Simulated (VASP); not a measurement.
# P in VASP: notebook, part 2 of 2

VASP 6.6.1. Earlier steps stand in the parts before.

## (3) Single point, HSE06

File POSCAR:

```
P
1.0
    3.2572614148      0.0000000000      0.0000000000
   -1.6286307074      2.8208711320      0.0000000000
    0.0000000000      0.0000000000     23.8234973553
P
4
Direct
    0.6666666667      0.3333333333      0.3777782861
    0.3333333333      0.6666666667      0.4299479883
    0.0000000000      0.0000000000      0.5700520117
    0.6666666667      0.3333333333      0.6222217139
```

File INCAR.step1:

```
PREC     = Accurate       # precision mode
ENCUT    = 520            # plane-wave cutoff, eV
EDIFF    = 1E-5           # SCF threshold, eV
ISMEAR   = -1             # smearing method
SIGMA    = 0.02585        # smearing width, eV
LREAL    = False          # projectors in reciprocal space
LASPH    = True           # aspherical terms in the spheres
NELM     = 80             # most SCF steps
ALGO     = Normal         # electronic algorithm
ISIF     = 2              # what is computed and relaxed
LWAVE    = True           # write WAVECAR
LCHARG   = False          # write CHGCAR
LDIPOL   = True         
IDIPOL   = 3            
DIPOL    = 0.5 0.5 0.500
NBANDS   = 18             # bands
GGA      = PE             # functional
EFIELD   = 0.1          
LUSENCCL = False
```

File INCAR.step2:

```
PREC     = Accurate       # precision mode
ENCUT    = 520            # plane-wave cutoff, eV
EDIFF    = 1E-6           # SCF threshold, eV
ISMEAR   = -1             # smearing method
SIGMA    = 0.02585        # smearing width, eV
LREAL    = False          # projectors in reciprocal space
LASPH    = True           # aspherical terms in the spheres
NELM     = 80             # most SCF steps
ALGO     = Normal         # electronic algorithm
ISIF     = 2              # what is computed and relaxed
LWAVE    = False          # write WAVECAR
LCHARG   = False          # write CHGCAR
LDIPOL   = True         
IDIPOL   = 3            
DIPOL    = 0.5 0.5 0.500
GGA      = PE             # functional
LHFCALC  = True           # exact exchange
HFSCREEN = 0.2079         # screening, 1/A
PRECFOCK = Normal       
NBANDS   = 18             # bands
ISTART   = 1            
EFIELD   = 0.1          
LUSENCCL = False
```

File KPOINTS:

```
regular mesh
0
Gamma
  6 6 1
```

Potentials or basis: VASP PAW PBE potentials, release 64 (P).

Command:

```bash
$ cat potpaw_PBE.64/P/POTCAR > POTCAR
$ cp INCAR.step1 INCAR
$ mpirun -np 1 vasp_std > vasp.out
$ cp INCAR.step2 INCAR
$ mpirun -np 1 vasp_std > vasp.out
```

OUTCAR:

```text
PREC = Accurate
   ENCUT = 520
   EDIFF = 1E-6
   ISMEAR = -1
   LREAL = False
   LASPH = True
   NELM = 80
   ISIF = 2
   GGA = PE
   LHFCALC = True
   HFSCREEN = 0.2079
   PRECFOCK = Normal
   ISTART = 1

 ion  position               nearest neighbor table
   1  0.667  0.333  0.378-   2 2.25   2 2.25   2 2.25
   2  0.333  0.667  0.430-   1 2.25   1 2.25   1 2.25
   3  0.000  0.000  0.570-   4 2.25   4 2.25   4 2.25
   4  0.667  0.333  0.622-   3 2.25   3 2.25   3 2.25

  LATTYP: Found a hexagonal cell.
 ALAT       =     3.2572614148
 C/A-ratio  =     7.3139654211

  Lattice vectors:

 A1 = (   3.2572614148,   0.0000000000,   0.0000000000)
 A2 = (  -1.6286307074,   2.8208711320,   0.0000000000)
 A3 = (   0.0000000000,   0.0000000000,  23.8234973553)

Analysis of symmetry for initial positions (statically):
=====================================================================
 Subroutine PRICEL returns:
 Original cell was already a primitive cell.

 Routine SETGRP: Setting up the symmetry group for a
 hexagonal supercell.

 Subroutine GETGRP returns: Found 12 space group operations
[... 166 lines left out ...]
 fundamental gap:      2.0137780061
 Fermi energy:        -1.5641268122

 k-point     1 :       0.0000    0.0000    0.0000
  band No.  band energies     occupation
      1     -18.4658      2.00000
      2     -18.3481      2.00000
      3     -10.3768      2.00000
      4      -9.6130      2.00000
      5      -3.9801      2.00000
      6      -2.7667      2.00000
[... 124 lines left out ...]
      5      -8.6331      2.00000
      6      -8.5470      2.00000
[... 10 lines left out ...]
     17       6.8534      0.00000
     18       6.9492      0.00000

------------------------ aborting loop because EDIFF is reached ----------------------------------------

 vacuum level on the upper side and lower side of the slab       (xc-potential included)        -0.796         0.797

  FORCE on cell =-STRESS in cart. coord.  units (eV):
  Direction    XX          YY          ZZ          XY          YZ          ZX
  --------------------------------------------------------------------------------------
  -------------------------------------------------------------------------------------
  Total       -0.1315929     -0.1315929     -0.8737946      0.0000000      0.0000000     -0.0000000
  in kB       -0.9631671     -0.9631671     -6.3955594      0.0000000      0.0000000     -0.0000000
  external PRESSURE =      -2.7739645 kB  Pullay stress =       0.0000000 kB

 VOLUME and BASIS-vectors are now :
 -----------------------------------------------------------------------------
  energy-cutoff  :      520.00
  volume of cell :      218.90
      direct lattice vectors                 reciprocal lattice vectors
     3.257261415  0.000000000  0.000000000     0.307006369  0.177250210 -0.000000000
    -1.628630707  2.820871132  0.000000000     0.000000000  0.354500420  0.000000000
     0.000000000  0.000000000 23.823497355     0.000000000 -0.000000000  0.041975365

 POSITION                                       TOTAL-FORCE (eV/Angst)
 -----------------------------------------------------------------------------------
      1.62863      0.94029      9.00000        -0.000000      0.000000      0.537664
     -0.00000      1.88058     10.24286         0.000000     -0.000000     -0.686235
      0.00000      0.00000     13.58063        -0.000000      0.000000      0.687847
      1.62863      0.94029     14.82350        -0.000000      0.000000     -0.539275
 -----------------------------------------------------------------------------------
    total drift:                                0.000001     -0.000001     -0.000054

  FREE ENERGIE OF THE ION-ELECTRON SYSTEM (eV)
  ---------------------------------------------------
  free  energy   TOTEN  =       -25.5940675867 eV

  energy  without entropy=      -25.5940675866  energy(sigma->0) =      -25.59406759

 vacuum level on the upper side and lower side of the slab         3.174         4.751
```

Run time: 9.2 min. Hardware: 1 × NVIDIA H100 80GB with 1 thread of AMD EPYC 7R13 (Zen 3), shared host; peak memory 1.3 GiB.

Results:

* Free energy: -25.5941 eV
* Largest force: 0.688 eV/Å
* Band gap on the k mesh: 2.01 eV (least direct gap 2.59 eV)

Forces on the atoms (eV/Å):
```
P    0.000  0.000  0.538
P    0.000  0.000 -0.686
P    0.000  0.000  0.688
P    0.000  0.000 -0.539
```

Caveat: the PAW data sets were made with another functional, which shifts forces and pressure a little.
